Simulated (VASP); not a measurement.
Input of a VASP 6.6.1 run:

Contents of POSCAR:

```
WSeS
1.0
    3.1489957537      0.0000000000      0.0000000000
   -1.5744978769      2.7271103191      0.0000000000
    0.0000000000      0.0000000000     24.5200000000
S W Se
1 1 1
Direct
    0.0000000000      0.0000000000      0.5529830092
    0.3333333333      0.6666666667      0.6160451798
    0.0000000000      0.0000000000      0.6864299484
```

File INCAR.step1:

```
SYSTEM = WSeS
PREC = Accurate ; ENCUT = 520
EDIFF = 1E-5 ; ISMEAR = 0
SIGMA = 0.04 ; LREAL = .FALSE.
LASPH = .TRUE. ; NELM = 100
ALGO = Normal ; ISIF = 2
LWAVE = .TRUE. ; LCHARG = .FALSE.
LDIPOL = .TRUE. ; IDIPOL = 3
DIPOL = 0.5 0.5 0.618 ; NBANDS = 20
GGA = PE
```

File INCAR.step2:

```
SYSTEM = WSeS
PREC = Accurate ; ENCUT = 520
EDIFF = 1E-7 ; ISMEAR = 0
SIGMA = 0.04 ; LREAL = .FALSE.
LASPH = .TRUE. ; NELM = 100
ALGO = Normal ; ISIF = 2
LWAVE = .FALSE. ; LCHARG = .FALSE.
LDIPOL = .TRUE. ; IDIPOL = 3
DIPOL = 0.5 0.5 0.618 ; GGA = PE
LHFCALC = .TRUE. ; HFSCREEN = 0.2079
PRECFOCK = Normal ; NBANDS = 20
ISTART = 1
```

Contents of KPOINTS:

```
regular mesh
0
G
  6 6 1
  0 0 0
```

Potentials or basis: VASP PAW PBE potentials, release 64 (S, W_sv, Se).

Run with:

```bash
$ cat potpaw_PBE.64/S/POTCAR potpaw_PBE.64/W_sv/POTCAR potpaw_PBE.64/Se/POTCAR > POTCAR
$ cp INCAR.step1 INCAR
$ mpirun -np 1 vasp_std > vasp.out
$ cp INCAR.step2 INCAR
$ mpirun -np 1 vasp_std > vasp.out
```

(1) What does it give for the band gap on the k mesh?

(2) What does it give for the largest force?

Answers

(1) 2.31 eV, indirect (least direct gap 2.63 eV).

(2) 0.158 eV/Å.

Caveat: the PAW data sets were made with another functional, which shifts forces and pressure a little; spin-orbit coupling is left out, which moves the levels of the heavy elements.

The HSE06 single point behind this (3 atoms in its input) took 34 min of wall time on one MPI rank of Intel Xeon 6975P-C (Granite Rapids). The host was shared, so the time is rough.
